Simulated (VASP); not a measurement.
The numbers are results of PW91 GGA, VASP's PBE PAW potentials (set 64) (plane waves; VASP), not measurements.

Input for VASP

### INCAR
```
ALGO = Normal
EDIFF = 1E-7
ENCUT = 520
GGA = 91
ICHARG = 11
ISMEAR = 0
ISPIN = 2
LASPH = .TRUE.
LCHARG = .FALSE.
LMAXMIX = 4
LORBIT = 11
LREAL = .FALSE.
LWAVE = .FALSE.
MAGMOM = 3.0 3.0 -0.1 -0.1
NELM = 100
PREC = Accurate
SIGMA = 0.05
SYSTEM = MnSb
```

### KPOINTS
```
k-points along high-symmetry lines
10
Line-mode
Reciprocal
  0.000000   0.000000   0.000000 ! GAMMA
 -0.000000   0.500000   0.000000 ! M

 -0.000000   0.500000   0.000000 ! M
 -0.333333   0.666667   0.000000 ! K

 -0.333333   0.666667   0.000000 ! K
  0.000000   0.000000   0.000000 ! GAMMA

  0.000000   0.000000   0.000000 ! GAMMA
  0.000000   0.000000   0.500000 ! A

  0.000000   0.000000   0.500000 ! A
 -0.000000   0.500000   0.500000 ! L

 -0.000000   0.500000   0.500000 ! L
 -0.333333   0.666667   0.500000 ! H

 -0.333333   0.666667   0.500000 ! H
  0.000000   0.000000   0.500000 ! A

 -0.000000   0.500000   0.500000 ! L
 -0.000000   0.500000   0.000000 ! M

 -0.333333   0.666667   0.500000 ! H
 -0.333333   0.666667   0.000000 ! K
```

POSCAR:
```
MnSb
1
    2.0279175650    -3.5124563341     0.0000000000
    2.0279175650     3.5124563341    -0.0000000000
   -0.0000000000    -0.0000000000     5.5734595911
Mn Sb
2 2
Direct
  0.0000000000   0.0000000000   0.5000000000
  0.0000000000   0.0000000000   0.0000000000
  0.3333330000   0.6666670000   0.2500000000
  0.6666670000   0.3333330000   0.7500000000
```

POTCAR, in this order: Mn_pv Sb (PBE.64 set). Program: vasp_std. Read from the step before: CHGCAR.

The run wrote:

File OUTCAR:
```
 ion  position               nearest neighbor table
   1  0.000  0.000  0.500-   3 2.72   4 2.72   4 2.72   3 2.72   4 2.72   3 2.72   2 2.79   2 2.79
  LATTYP: Found a hexagonal cell.
 ALAT       =     4.0558351975
 C/A-ratio  =     1.3741829536
 Subroutine PRICEL returns:
 Original cell was already a primitive cell.
 Subroutine GETGRP returns: Found 24 space group operations
The static configuration has the point symmetry D_3d.
 The point group associated with its full space group is D_6h.
The dynamic configuration has the point symmetry D_3d.
The overall configuration has the point symmetry D_3d.
 Subroutine INISYM returns: Found 24 space group operations
   k-points           NKPTS =     90   k-points in BZ     NKDIM =     90   number of bands    NBANDS=     25
   number of dos      NEDOS =    301   number of ions     NIONS =      4
   total plane-waves  NPLWV =  37800
   dimension x,y,z NGX =    30 NGY =   30 NGZ =   42
   dimension x,y,z NGXF=    60 NGYF=   60 NGZF=   84
   ions per type =               2   2
   PREC   = accura    normal or accurate (medium, high low for compatibility)
   ISTART =      0    job   : 0-new  1-cont  2-samecut
   ICHARG =     11    charge: 1-file 2-atom 10-const
   ISPIN  =      2    spin polarized calculation?
   LNONCOLLINEAR =      F non collinear calculations
   LSORBIT =      F    spin-orbit coupling
...
```

### OSZICAR
```
       N       E                     dE             d eps       ncg     rms          rms(c)
DAV:   1     0.303090080119E+03    0.30309E+03   -0.19575E+04 10328   0.145E+03
DAV:   2    -0.111003839007E+02   -0.31419E+03   -0.30471E+03  9502   0.394E+02
DAV:   3    -0.253361645263E+02   -0.14236E+02   -0.13686E+02 10725   0.936E+01
DAV:   4    -0.256443285989E+02   -0.30816E+00   -0.30671E+00  9810   0.130E+01
DAV:   5    -0.256515064058E+02   -0.71778E-02   -0.71773E-02 10198   0.226E+00
DAV:   6    -0.256518430678E+02   -0.33666E-03   -0.33666E-03 10621   0.442E-01
DAV:   7    -0.256518564083E+02   -0.13341E-04   -0.13341E-04 10962   0.723E-02
DAV:   8    -0.256518565801E+02   -0.17182E-06   -0.17112E-06 10560   0.829E-03
DAV:   9    -0.256518565817E+02   -0.15098E-08   -0.22907E-08  5955   0.122E-03
   1 F= -.25651857E+02 E0= -.25649187E+02  d E =-.533839E-02  mag=     5.9738
```

**OUTCAR**
```



 magnetization (x)

# of ion       s       p       d       tot
------------------------------------------
    1        0.031   0.020   2.919   2.970
    2        0.031   0.020   2.919   2.970
    3        0.011  -0.108   0.005  -0.092
    4        0.011  -0.108   0.005  -0.092
--------------------------------------------------
tot          0.086  -0.176   5.846   5.756
```
(Selected blocks of OUTCAR.)

### OUTCAR
```
 val. band max:        8.6661212412   @ k =   0.0000   0.5000   0.5000

 cond. band min:       8.6706042752   @ k =  -0.0370   0.5185   0.5000



 spin component 1

 k-point     1 :       0.0000    0.0000    0.0000
  band No.  band energies     occupation
      1     -40.9489      1.00000
      2     -40.9489      1.00000
      3     -40.9371      1.00000
      4     -40.9371      1.00000
      5     -40.6974      1.00000
      6     -40.5762      1.00000
      7      -3.4822      1.00000
      8      -0.0582      1.00000
      9       2.6606      1.00000
     10       4.5979      1.00000
     11       4.5979      1.00000
     12       5.4195      1.00000
     13       5.8111      1.00000
     14       5.8111      1.00000
     15       6.1692      1.00000
     16       6.1692      1.00000
     17       7.0751      1.00000
     18       7.0751      1.00000
     19       8.5853      0.98990
     20       9.1287      0.00000
     21       9.1287      0.00000
     22      11.1857      0.00000
     23      11.1858      0.00000
     24      11.4979      0.00000
     25      11.7276      0.00000

 k-point     2 :       0.0000    0.0556    0.0000
  band No.  band energies     occupation
      1     -40.9490      1.00000
      2     -40.9490      1.00000
      3     -40.9372      1.00000
      4     -40.9371      1.00000
      5     -40.6974      1.00000
      6     -40.5762      1.00000
      7      -3.4469      1.00000
      8      -0.0601      1.00000
      9       2.7016      1.00000
     10       4.5989      1.00000
     11       4.6090      1.00000
     12       5.4103      1.00000
     13       5.7873      1.00000
     14       5.7960      1.00000
     15       6.1441      1.00000
     16       6.1783      1.00000
     17       7.0682      1.00000
     18       7.0749      1.00000
     19       8.5737      0.99598
     20       8.8464      0.00000
     21       9.0169      0.00000
     22      10.8347      0.00000
...
```

The density is held fixed in this step, so its total energy and stress have no physical meaning. Unless said otherwise, spin-orbit coupling is left out, though it shifts the bands of the heavy elements here.

The compound is MnSb in the NiAs type structure. It was relaxed first, which changed the volume by -7 %.
